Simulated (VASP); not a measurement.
The cell holds one CdSe (zinc blende) (110) slab, with vacuum along c, ions free to move until forces fall under 0.03 eV/Å, no reconstruction beyond this cell, dipole correction on. Ionisation potential and electron affinity count from the cell's own band edges, surface states included.

```
CdSe
1.0
    6.20671     0.00000     0.00000
    0.00000     4.38881     0.00000
    0.00000     0.00000    28.55496
Cd Se
6 6
Direct
  0.94463   0.00000   0.67405
  0.51645   0.50000   0.62091
  0.01477   0.00000   0.53593
  0.51477   0.50000   0.46407
  0.01645   0.00000   0.37909
  0.44463   0.50000   0.32595
  0.26555   0.00000   0.61385
  0.74724   0.50000   0.69940
  0.26136   0.00000   0.45906
  0.76136   0.50000   0.54094
  0.24724   0.00000   0.30060
  0.76555   0.50000   0.38615
```

Calculation: PBE GGA, VASP's PBE PAW potentials (set 64) (plane waves; VASP). Settings: 400 eV cut-off, 4×5×1 Γ-centred mesh, Gaussian smearing of 0.050 eV, potentials Cd Se.

```json
{
  "surface_energy": "0.27 J/m²",
  "ionisation_potential": "5.69 eV",
  "electron_affinity": "4.59 eV",
  "band gap (on the k-mesh)": "1.10 eV"
}
```

The cell is a thin slab with vacuum, built from CdSe (zinc blende, whereas wurtzite is the usual form): (110) face. It is only six layers thick, so quantum confinement widens the gap well past PBE's bulk value, and the ionisation potential and electron affinity aren't yet those of a thick crystal.
